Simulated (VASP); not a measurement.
Method: AM05 GGA, VASP's PBE PAW potentials (set 64) (plane waves; VASP).

VASP input:

**KPOINTS**
```
Automatic mesh
0
Gamma
12 12 12
0 0 0
```

### POSCAR
```
ZrN
1
    0.0000000000     2.2900000000     2.2900000000
    2.2900000000     0.0000000000     2.2900000000
    2.2900000000     2.2900000000     0.0000000000
Zr N
1 1
Direct
  0.0000000000   0.0000000000   0.0000000000
  0.5000000000   0.5000000000   0.5000000000
```

### INCAR
```
SYSTEM = ZrN
PREC = Accurate
ENCUT = 520
EDIFF = 1E-6
NELM = 100
ALGO = Normal
LREAL = .FALSE.
LASPH = .TRUE.
ISMEAR = 1
SIGMA = 0.1
GGA = AM
LMAXMIX = 4
LWAVE = .FALSE.
LCHARG = .FALSE.
IBRION = 2
ISIF = 3
NSW = 60
EDIFFG = -0.01
```

POTCAR, in this order: Zr_sv N (PBE.64 set). Program: vasp_std.

Output of the run:

### OUTCAR
```
 ion  position               nearest neighbor table
   1  0.000  0.000  0.000-   2 2.29   2 2.29   2 2.29   2 2.29   2 2.29   2 2.29
   2  0.500  0.500  0.500-   1 2.29   1 2.29   1 2.29   1 2.29   1 2.29   1 2.29
  LATTYP: Found a face centered cubic cell.
 ALAT       =     4.5800000000
 Subroutine PRICEL returns:
 Original cell was already a primitive cell.
 Subroutine GETGRP returns: Found 48 space group operations
The static configuration has the point symmetry O_h .
The dynamic configuration has the point symmetry O_h .
 Subroutine INISYM returns: Found 48 space group operations
 Subroutine IBZKPT returns following result:
 Found     72 irreducible k-points:

 Following reciprocal coordinates:
            Coordinates               Weight
  0.000000  0.000000  0.000000      1.000000
  0.083333  0.000000  0.000000      8.000000
  0.166667  0.000000  0.000000      8.000000
  0.250000  0.000000  0.000000      8.000000
  0.333333  0.000000  0.000000      8.000000
  0.416667  0.000000  0.000000      8.000000
  0.500000  0.000000  0.000000      4.000000
  0.083333  0.083333  0.000000      6.000000
  0.166667  0.083333  0.000000     24.000000
  0.250000  0.083333  0.000000     24.000000
  0.333333  0.083333  0.000000     24.000000
  0.416667  0.083333  0.000000     24.000000
  0.500000  0.083333  0.000000     24.000000
 -0.416667  0.083333  0.000000     24.000000
 -0.333333  0.083333  0.000000     24.000000
 -0.250000  0.083333  0.000000     24.000000
 -0.166667  0.083333  0.000000     24.000000
 -0.083333  0.083333  0.000000     12.000000
  0.166667  0.166667  0.000000      6.000000
  0.250000  0.166667  0.000000     24.000000
  0.333333  0.166667  0.000000     24.000000
  0.416667  0.166667  0.000000     24.000000
  0.500000  0.166667  0.000000     24.000000
 -0.416667  0.166667  0.000000     24.000000
 -0.333333  0.166667  0.000000     24.000000
 -0.250000  0.166667  0.000000     24.000000
 -0.166667  0.166667  0.000000     12.000000
  0.250000  0.250000  0.000000      6.000000
  0.333333  0.250000  0.000000     24.000000
  0.416667  0.250000  0.000000     24.000000
  0.500000  0.250000  0.000000     24.000000
 -0.416667  0.250000  0.000000     24.000000
 -0.333333  0.250000  0.000000     24.000000
 -0.250000  0.250000  0.000000     12.000000
  0.333333  0.333333  0.000000      6.000000
  0.416667  0.333333  0.000000     24.000000
  0.500000  0.333333  0.000000     24.000000
 -0.416667  0.333333  0.000000     24.000000
 -0.333333  0.333333  0.000000     12.000000
  0.416667  0.416667  0.000000      6.000000
   k-points           NKPTS =     72   k-points in BZ     NKDIM =     72   number of bands    NBANDS=     12
   number of dos      NEDOS =    301   number of ions     NIONS =      2
   total plane-waves  NPLWV =  13824
   dimension x,y,z NGX =    24 NGY =   24 NGZ =   24
   dimension x,y,z NGXF=    48 NGYF=   48 NGZF=   48
   ions per type =               1   1
   PREC   = accura    normal or accurate (medium, high low for compatibility)
   ISTART =      0    job   : 0-new  1-cont  2-samecut
   ICHARG =      2    charge: 1-file 2-atom 10-const
   ISPIN  =      1    spin polarized calculation?
   LNONCOLLINEAR =      F non collinear calculations
   LSORBIT =      F    spin-orbit coupling
   INIWAV =      1    electr: 0-lowe 1-rand  2-diag
   ENCUT  =  520.0 eV  38.22 Ry    6.18 a.u.   6.02  6.02  6.02*2*pi/ulx,y,z
   NELM   =    100;   NELMIN=  2; NELMDL= -5     # of ELM steps
   EDIFF  = 0.1E-05   stopping-criterion for ELM
   LREAL  =      F    real-space projection
   NLSPLINE    = F    spline interpolate recip. space projectors
   LMAXMIX     =    4 max onsite mixed and CHGCAR
...
```

### OSZICAR
```
       N       E                     dE             d eps       ncg     rms          rms(c)
DAV:   1     0.131632474523E+03    0.13163E+03   -0.95597E+03  1728   0.141E+03
DAV:   2    -0.172831892548E+02   -0.14892E+03   -0.14096E+03  2056   0.372E+02
DAV:   3    -0.239333677709E+02   -0.66502E+01   -0.65005E+01  2408   0.761E+01
DAV:   4    -0.241866364095E+02   -0.25327E+00   -0.25311E+00  2312   0.133E+01
DAV:   5    -0.241918681995E+02   -0.52318E-02   -0.52313E-02  2364   0.163E+00    0.228E+01
DAV:   6    -0.211636226513E+02    0.30282E+01   -0.15565E+01  2100   0.319E+01    0.978E+00
DAV:   7    -0.210810958576E+02    0.82527E-01   -0.10275E+00  2216   0.816E+00    0.654E+00
DAV:   8    -0.210587554667E+02    0.22340E-01   -0.21662E-01  2024   0.419E+00    0.972E-01
DAV:   9    -0.210525602602E+02    0.61952E-02   -0.57084E-02  2260   0.154E+00    0.453E-01
DAV:  10    -0.210520708963E+02    0.48936E-03   -0.43938E-03  2036   0.732E-01    0.197E-01
DAV:  11    -0.210520523387E+02    0.18558E-04   -0.32900E-04  2008   0.197E-01    0.332E-02
DAV:  12    -0.210520503552E+02    0.19835E-05   -0.63312E-06  2276   0.284E-02    0.705E-03
DAV:  13    -0.210520504280E+02   -0.72775E-07   -0.36340E-07  1176   0.700E-03
   1 F= -.21052050E+02 E0= -.21052302E+02  d E =-.210521E+02
       N       E                     dE             d eps       ncg     rms          rms(c)
DAV:   1    -0.213729059926E+02   -0.32086E+00   -0.11775E+01  1740   0.408E+01    0.831E+00
DAV:   2    -0.210726295358E+02    0.30028E+00   -0.61505E-01  1740   0.978E+00    0.244E+00
DAV:   3    -0.210202902313E+02    0.52339E-01   -0.41831E-01  2492   0.583E+00    0.118E+00
DAV:   4    -0.210260264517E+02   -0.57362E-02   -0.67010E-03  2080   0.101E+00    0.645E-01
DAV:   5    -0.210316814942E+02   -0.56550E-02   -0.47887E-03  2756   0.450E-01    0.229E-01
DAV:   6    -0.210330009304E+02   -0.13194E-02   -0.20026E-03  2796   0.318E-01    0.359E-02
DAV:   7    -0.210330065225E+02   -0.55921E-05   -0.18422E-05  2000   0.516E-02    0.178E-02
DAV:   8    -0.210330127418E+02   -0.62193E-05   -0.52834E-06  2072   0.318E-02    0.402E-03
DAV:   9    -0.210330126398E+02    0.10194E-06   -0.14269E-07   956   0.426E-03
   2 F= -.21033013E+02 E0= -.21033249E+02  d E =0.190378E-01
       N       E                     dE             d eps       ncg     rms          rms(c)
DAV:   1    -0.211918410218E+02   -0.15883E+00   -0.47994E+00  1740   0.266E+01    0.509E+00
DAV:   2    -0.210802383710E+02    0.11160E+00   -0.30494E-01  1768   0.675E+00    0.162E+00
DAV:   3    -0.210553062094E+02    0.24932E-01   -0.15550E-01  2492   0.369E+00    0.694E-01
DAV:   4    -0.210573315518E+02   -0.20253E-02   -0.26306E-03  2052   0.650E-01    0.372E-01
DAV:   5    -0.210593750762E+02   -0.20435E-02   -0.15990E-03  2724   0.252E-01    0.160E-01
DAV:   6    -0.210599936415E+02   -0.61857E-03   -0.92392E-04  2788   0.210E-01    0.251E-02
DAV:   7    -0.210599938846E+02   -0.24311E-06   -0.77305E-06  1940   0.342E-02
   3 F= -.21059994E+02 E0= -.21060240E+02  d E =-.794346E-02
```

### OUTCAR
```
------------------------ aborting loop because EDIFF is reached ----------------------------------------
  FORCE on cell =-STRESS in cart. coord.  units (eV):
  Direction    XX          YY          ZZ          XY          YZ          ZX
  --------------------------------------------------------------------------------------
  Total       -0.0030528     -0.0030528     -0.0030528      0.0000000      0.0000000      0.0000000
  in kB       -0.2077647     -0.2077647     -0.2077647      0.0000000      0.0000000      0.0000000
  external PRESSURE =      -0.2077647 kB  Pullay stress =       0.0000000 kB
  volume of cell :       23.54
      direct lattice vectors                 reciprocal lattice vectors
    -0.000000000  2.274762714  2.274762714    -0.219803146  0.219803146  0.219803146
     2.274762714 -0.000000000  2.274762714     0.219803146 -0.219803146  0.219803146
     2.274762714  2.274762714  0.000000000     0.219803146  0.219803146 -0.219803146
  FREE ENERGIE OF THE ION-ELECTRON SYSTEM (eV)
  ---------------------------------------------------
  free  energy   TOTEN  =       -21.0599938846 eV

  energy  without entropy=      -21.0607317668  energy(sigma->0) =      -21.06023985

 reached required accuracy - stopping structural energy minimisation
```
(Selected blocks of OUTCAR.)

### CONTCAR
```
ZrN
   1.00000000000000
    -0.0000000000000000    2.2747627142593339    2.2747627142593339
     2.2747627142593339   -0.0000000000000000    2.2747627142593339
     2.2747627142593339    2.2747627142593339    0.0000000000000000
  Zr              N
     1     1
Direct
     0.0000000000000000    0.0000000000000000    0.0000000000000000
     0.5000000000000000    0.5000000000000000    0.5000000000000000
```

OUTCAR:
```
 val. band max:       12.0293983791   @ k =  -0.0833   0.0833   0.0000

 cond. band min:      12.1934685075   @ k =  -0.1667   0.2500   0.0833


 Fermi energy:        12.0777511446

 k-point     1 :       0.0000    0.0000    0.0000
  band No.  band energies     occupation
      1     -37.2314      2.00000
      2     -14.8758      2.00000
      3     -14.8758      2.00000
      4     -14.8758      2.00000
      5      -4.1399      2.00000
      6       9.4664      2.00000
      7       9.4664      2.00000
      8       9.4664      2.00000
      9      11.7081      2.00000
     10      11.7081      2.00000
     11      11.7081      2.00000
     12      13.7557     -0.00000

 k-point     2 :       0.0833    0.0000    0.0000
  band No.  band energies     occupation
      1     -37.2209      2.00000
      2     -14.9725      2.00000
      3     -14.8827      2.00000
      4     -14.8827      2.00000
      5      -3.9881      2.00000
      6       8.8722      2.00000
      7       9.0541      2.00000
      8       9.0541      2.00000
      9      11.9138      2.04250
     10      11.9250      2.05282
     11      11.9250      2.05282
     12      14.2850      0.00000

 k-point     3 :       0.1667    0.0000    0.0000
  band No.  band energies     occupation
      1     -37.1920      2.00000
      2     -15.2271      2.00000
      3     -14.9016      2.00000
      4     -14.9016      2.00000
      5      -3.5751      2.00000
      6       7.6773      2.00000
      7       8.2441      2.00000
      8       8.2441      2.00000
      9      12.2675     -0.02197
     10      12.4646     -0.00000
     11      12.4646     -0.00000
     12      15.5220      0.00000

 k-point     4 :       0.2500    0.0000    0.0000
  band No.  band energies     occupation
      1     -37.1521      2.00000
      2     -15.5548      2.00000
      3     -14.9272      2.00000
      4     -14.9272      2.00000
      5      -3.0064      2.00000
      6       6.4260      2.00000
...
```

The compound is ZrN in the rock salt structure. This run relaxes it. Symmetry was kept, so distortions that lower it aren't found. The electron count is odd and the run is not spin-polarised, which forces a metal.
